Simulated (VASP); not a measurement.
OSZICAR of a VASP run on SrTe (rock salt):

File OSZICAR:
```
...
RMM:   7    -0.781015324242E+00   -0.12499E-04   -0.25780E-04  2455   0.184E-02
RMM:   8    -0.781018235914E+00   -0.29117E-05   -0.13876E-04  2447   0.922E-03
RMM:   9    -0.781019035684E+00   -0.79977E-06   -0.10580E-04  2447   0.503E-03
RMM:  10    -0.781019233899E+00   -0.19821E-06   -0.55379E-05  2397   0.279E-03
RMM:  11    -0.781019298980E+00   -0.65081E-07   -0.39894E-05  2297   0.184E-03
RMM:  12    -0.781019324913E+00   -0.25933E-07   -0.17047E-05  2085   0.128E-03
RMM:  13    -0.781019331204E+00   -0.62906E-08   -0.18161E-05  1898   0.102E-03
RMM:  14    -0.781019333017E+00   -0.18140E-08   -0.56214E-06  1764   0.867E-04
RMM:  15    -0.781019337184E+00   -0.41664E-08   -0.87671E-06  1697   0.793E-04
RMM:  16    -0.781019336617E+00    0.56661E-09   -0.29954E-06  1645   0.751E-04
RMM:  17    -0.781019337658E+00   -0.10406E-08   -0.46851E-06  1618   0.729E-04
RMM:  18    -0.781019337284E+00    0.37373E-09   -0.28209E-06  1591   0.716E-04
RMM:  19    -0.781019330970E+00    0.63144E-08   -0.29944E-06  1544   0.708E-04
 Linear response to external field, progress :
  Direction:   1
       N       E                     dE             d eps       ncg     rms          rms(c)
RMM:   1    -0.110271779425E+01   -0.11027E+01   -0.39219E+00  5501   0.461E+00
RMM:   2    -0.116717950529E+01   -0.64462E-01   -0.18142E-01  5230   0.124E+00    0.343E+00
RMM:   3    -0.108661896490E+01    0.80561E-01   -0.13388E-01  4485   0.169E+00    0.180E+00
RMM:   4    -0.111548856437E+01   -0.28870E-01   -0.12746E-01  4624   0.167E+00    0.266E-01
RMM:   5    -0.113532479630E+01   -0.19836E-01   -0.15323E-02  5288   0.550E-01    0.807E-02
RMM:   6    -0.113553763552E+01   -0.21284E-03   -0.39206E-03  5663   0.214E-01    0.879E-02
RMM:   7    -0.113579606578E+01   -0.25843E-03   -0.14791E-03  5811   0.875E-02    0.832E-02
RMM:   8    -0.113623662059E+01   -0.44055E-03   -0.60478E-04  5766   0.438E-02    0.635E-02
RMM:   9    -0.113635678254E+01   -0.12016E-03   -0.36281E-04  5122   0.403E-02    0.699E-02
RMM:  10    -0.113633414248E+01    0.22640E-04   -0.11669E-04  5414   0.177E-02    0.392E-02
RMM:  11    -0.113633847792E+01   -0.43354E-05   -0.12887E-04  5803   0.928E-03    0.250E-02
RMM:  12    -0.113635230692E+01   -0.13829E-04   -0.31188E-05  5186   0.106E-02    0.847E-03
RMM:  13    -0.113635008170E+01    0.22252E-05   -0.43014E-05  5720   0.451E-03    0.332E-03
RMM:  14    -0.113635307182E+01   -0.29901E-05   -0.11839E-05  6083   0.240E-03    0.183E-03
RMM:  15    -0.113635440833E+01   -0.13365E-05   -0.14285E-05  5910   0.139E-03    0.941E-04
RMM:  16    -0.113635527089E+01   -0.86256E-06   -0.50196E-06  5736   0.100E-03    0.456E-04
RMM:  17    -0.113635535257E+01   -0.81681E-07   -0.54014E-06  5368   0.753E-04    0.385E-04
RMM:  18    -0.113635537097E+01   -0.18401E-07   -0.18245E-06  4866   0.688E-04    0.954E-05
RMM:  19    -0.113635526614E+01    0.10483E-06   -0.20154E-06  3896   0.598E-04    0.423E-05
RMM:  20    -0.113635514512E+01    0.12102E-06   -0.85686E-07  3631   0.576E-04    0.372E-05
RMM:  21    -0.113635505061E+01    0.94513E-07   -0.81555E-07  3528   0.567E-04    0.952E-06
 Linear response to external field, progress :
  Direction:   2
       N       E                     dE             d eps       ncg     rms          rms(c)
RMM:   1    -0.110256826260E+01   -0.11026E+01   -0.39204E+00  5514   0.462E+00
RMM:   2    -0.116730829250E+01   -0.64740E-01   -0.18305E-01  5250   0.125E+00    0.343E+00
RMM:   3    -0.108659758676E+01    0.80711E-01   -0.13368E-01  4496   0.169E+00    0.179E+00
RMM:   4    -0.111541301163E+01   -0.28815E-01   -0.12711E-01  4630   0.167E+00    0.267E-01
RMM:   5    -0.113544473750E+01   -0.20032E-01   -0.15395E-02  5310   0.551E-01    0.829E-02
RMM:   6    -0.113558906072E+01   -0.14432E-03   -0.39697E-03  5677   0.215E-01    0.888E-02
RMM:   7    -0.113583568087E+01   -0.24662E-03   -0.15552E-03  5828   0.882E-02    0.849E-02
RMM:   8    -0.113624968090E+01   -0.41400E-03   -0.63321E-04  5804   0.436E-02    0.665E-02
RMM:   9    -0.113635122150E+01   -0.10154E-03   -0.40156E-04  5104   0.426E-02    0.768E-02
 Linear response to external field, progress :
  Direction:   3
       N       E                     dE             d eps       ncg     rms          rms(c)
RMM:   1    -0.110251433171E+01   -0.11025E+01   -0.39199E+00  5505   0.462E+00
RMM:   2    -0.116730132012E+01   -0.64787E-01   -0.18291E-01  5246   0.125E+00    0.343E+00
RMM:   3    -0.108659657374E+01    0.80705E-01   -0.13357E-01  4491   0.169E+00    0.179E+00
RMM:   4    -0.111541295593E+01   -0.28816E-01   -0.12710E-01  4627   0.167E+00    0.267E-01
RMM:   5    -0.113544128931E+01   -0.20028E-01   -0.15388E-02  5304   0.551E-01    0.829E-02
RMM:   6    -0.113558622578E+01   -0.14494E-03   -0.40471E-03  5672   0.215E-01    0.887E-02
RMM:   7    -0.113583429939E+01   -0.24807E-03   -0.14861E-03  5824   0.881E-02    0.849E-02
RMM:   8    -0.113623921553E+01   -0.40492E-03   -0.66988E-04  5804   0.436E-02    0.662E-02
RMM:   9    -0.113634479905E+01   -0.10558E-03   -0.39498E-04  5102   0.424E-02    0.764E-02
 Linear response DOF=           2
 Linear response progress:
  Degree of freedom:   1/  2
       N       E                     dE             d eps       ncg     rms          rms(c)
RMM:   1    -0.287363382829E+00   -0.28736E+00    0.72654E-01  3901   0.542E+00
RMM:   2    -0.288210628165E+00   -0.84725E-03   -0.35550E-02  4354   0.109E+00    0.295E-01
RMM:   3    -0.289053572933E+00   -0.84294E-03   -0.33116E-03  5118   0.362E-01    0.203E-01
RMM:   4    -0.289013611588E+00    0.39961E-04   -0.48298E-04  5023   0.154E-01    0.550E-02
RMM:   5    -0.289173385704E+00   -0.15977E-03   -0.63935E-05  5494   0.546E-02    0.156E-02
RMM:   6    -0.289250689844E+00   -0.77304E-04   -0.12514E-05  5556   0.230E-02    0.489E-03
RMM:   7    -0.289221992844E+00    0.28697E-04   -0.35022E-06  5708   0.968E-03    0.866E-04
RMM:   8    -0.289216764550E+00    0.52283E-05   -0.13866E-06  6083   0.416E-03    0.372E-04
RMM:   9    -0.289215425682E+00    0.13389E-05    0.54411E-07  6135   0.176E-03    0.209E-04
RMM:  10    -0.289214403637E+00    0.10220E-05   -0.53823E-07  6084   0.100E-03    0.148E-04
RMM:  11    -0.289213361750E+00    0.10419E-05    0.86650E-07  6104   0.612E-04    0.266E-05
RMM:  12    -0.289213370945E+00   -0.91955E-08   -0.16769E-07  6282   0.427E-04    0.299E-05
RMM:  13    -0.289213449204E+00   -0.78259E-07   -0.16226E-07  6177   0.334E-04    0.467E-05
RMM:  14    -0.289213434688E+00    0.14516E-07   -0.44894E-07  6115   0.288E-04    0.482E-05
RMM:  15    -0.289213427284E+00    0.74044E-08   -0.20809E-07  5953   0.261E-04    0.587E-05
RMM:  16    -0.289213441496E+00   -0.14212E-07   -0.30232E-07  5621   0.248E-04    0.763E-05
RMM:  17    -0.289213409446E+00    0.32050E-07   -0.18193E-07  5716   0.235E-04    0.709E-05
RMM:  18    -0.289213434132E+00   -0.24686E-07   -0.11765E-07  5570   0.227E-04    0.520E-05
RMM:  19    -0.289213442565E+00   -0.84331E-08   -0.61952E-08  5513   0.222E-04    0.427E-05
 Linear response progress:
  Degree of freedom:   2/  2
       N       E                     dE             d eps       ncg     rms          rms(c)
RMM:   1    -0.541852490442E-01   -0.54185E-01    0.25622E-02  5572   0.985E-01
RMM:   2    -0.516374143123E-01    0.25478E-02   -0.49051E-03  4884   0.331E-01    0.279E-01
RMM:   3    -0.519193224072E-01   -0.28191E-03   -0.65853E-04  4908   0.110E-01    0.172E-01
RMM:   4    -0.523026626213E-01   -0.38334E-03   -0.15666E-04  4700   0.554E-02    0.225E-02
RMM:   5    -0.523629155197E-01   -0.60253E-04   -0.32674E-05  5276   0.188E-02    0.729E-03
RMM:   6    -0.523681497350E-01   -0.52342E-05   -0.51601E-06  5305   0.762E-03    0.394E-03
RMM:   7    -0.523679091673E-01    0.24057E-06    0.39369E-06  5641   0.308E-03    0.814E-04
RMM:   8    -0.523676979473E-01    0.21122E-06    0.48102E-06  5688   0.140E-03    0.309E-04
RMM:   9    -0.523685958183E-01   -0.89787E-06    0.49765E-06  5926   0.692E-04    0.126E-04
RMM:  10    -0.523683907872E-01    0.20503E-06    0.15808E-06  6026   0.375E-04    0.820E-05
RMM:  11    -0.523684671084E-01   -0.76321E-07    0.16409E-06  5920   0.234E-04    0.272E-05
RMM:  12    -0.523684365740E-01    0.30534E-07    0.21892E-07  5916   0.168E-04    0.138E-05
RMM:  13    -0.523684600280E-01   -0.23454E-07    0.51581E-07  5915   0.135E-04    0.147E-05
RMM:  14    -0.523684388007E-01    0.21227E-07    0.18755E-07  5774   0.119E-04    0.315E-06
RMM:  15    -0.523684369067E-01    0.18940E-08    0.26586E-07  5337   0.110E-04    0.160E-06
RMM:  16    -0.523684354750E-01    0.14318E-08    0.10461E-07  4845   0.106E-04    0.242E-07
RMM:  17    -0.523684355157E-01   -0.40755E-10    0.11620E-07  4497   0.104E-04    0.111E-06
RMM:  18    -0.523684350785E-01    0.43725E-09    0.11374E-07  4448   0.103E-04    0.638E-07
RMM:  19    -0.523684353575E-01   -0.27904E-09    0.13031E-07  4045   0.103E-04    0.335E-07
RMM:  20    -0.523684353830E-01   -0.25461E-10    0.11268E-07  3924   0.102E-04    0.408E-07
RMM:  21    -0.523684353367E-01    0.46288E-10    0.12943E-07  3854   0.102E-04    0.332E-07
RMM:  22    -0.523684351754E-01    0.16132E-09    0.50102E-08  3819   0.102E-04    0.123E-07
 Linear response finished
```

Which electronic solver shows in the log?

The RMM lines are RMM-DIIS, which VASP uses for the linear-response equations of this DFPT run (LEPSILON = .TRUE., IBRION = 8). They do not mean ALGO = Fast or VeryFast here: the INCAR had ALGO = Normal (blocked Davidson), which governs the ground-state SCF, not shown in this excerpt.

Can the final energy be trusted as converged?

The run finished and its ground-state energy converged, but the E values shown belong to the linear-response loops and are not total energies. Not all of those loops reached EDIFF: field directions 2 and 3 stop after 9 steps, at dE = -0.10154E-03 and -0.10558E-03. The settings were EDIFF = 1E-8, NELM = 100 (LDA (Ceperley-Alder, Perdew-Zunger), plane waves, VASP's LDA PAW potentials (set 64)).

The compound is SrTe in the rock salt structure. It was relaxed first, which changed the volume by -6 %.
